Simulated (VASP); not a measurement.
All values below come from PBE GGA, VASP's PBE PAW potentials (set 64) (plane waves; VASP).

VASP ran on this input.

### INCAR
```
SYSTEM = Sn(100) slab
PREC = Normal
ENCUT = 400
EDIFF = 1E-6
NELM = 100
ALGO = Normal
LREAL = .FALSE.
LASPH = .TRUE.
ISMEAR = 1
SIGMA = 0.1
GGA = PE
LMAXMIX = 4
LWAVE = .FALSE.
LCHARG = .FALSE.
NELMIN = 4
LDIPOL = .TRUE.
IDIPOL = 3
DIPOL = 0.5 0.5 0.5
LVHAR = .TRUE.
LORBIT = 11
```

### KPOINTS
```
Automatic mesh
0
Gamma
6 6 1
0 0 0
```

POSCAR:
```
Sn(100) slab
4.706130
  0.9999999962   0.0000000000   0.0000000000
  0.0000000000   0.9999999962   0.0000000000
  0.0000000000   0.0000000000   7.5117425856
Sn
12
Cartesian
  0.2499999990   0.4999999981   1.8048533447
  0.2499999990   0.0000000000   2.1681707343
  0.7499999971   0.0000000000   2.5204765530
  0.7499999971   0.4999999981   2.8728485284
  0.2499999990   0.4999999981   3.2241401537
  0.2499999990   0.0000000000   3.5798709206
  0.7499999971   0.0000000000   3.9318716650
  0.7499999971   0.4999999981   4.2876024319
  0.2499999990   0.4999999981   4.6388940572
  0.2499999990   0.0000000000   4.9912660326
  0.7499999971   0.0000000000   5.3435718513
  0.7499999971   0.4999999981   5.7068892409
```

POTCAR, in this order: Sn_d (PBE.64 set). Program: vasp_std. Read from the step before: WAVECAR.

Unless said otherwise, spin-orbit coupling is left out, though it shifts the bands of the heavy elements here.

**Question.** Predict the energy per atom (σ→0), band gap (on the k-mesh).

**Answer.** 
| Item | Value |
|---|---|
| energy per atom (σ→0) | -351.1 kJ/mol of atoms |
| band gap (on the k-mesh) | none (metal, semimetal or under 0.01 eV) |

File OSZICAR:
```
       N       E                     dE             d eps       ncg     rms          rms(c)
DAV:   1    -0.436600568526E+02   -0.43660E+02   -0.11221E-05  2688   0.700E-02    0.334E-03
DAV:   2    -0.436600558413E+02    0.10114E-05   -0.27695E-05  2548   0.110E-01    0.316E-03
DAV:   3    -0.436600534495E+02    0.23917E-05   -0.60402E-06  2340   0.486E-02    0.551E-04
DAV:   4    -0.436600535931E+02   -0.14362E-06   -0.19550E-06  2204   0.906E-03
   1 F= -.43660054E+02 E0= -.43662867E+02  d E =0.843896E-02
```

The cell is a thin slab with vacuum, built from Sn (diamond, grey tin, stable below 13 °C): (100) face, unreconstructed. With one atom per layer in the 1×1 cell, the surface atoms can't pair into dimers, so the energy and the missing gap are those of this ideal face, not of a reconstructed one.
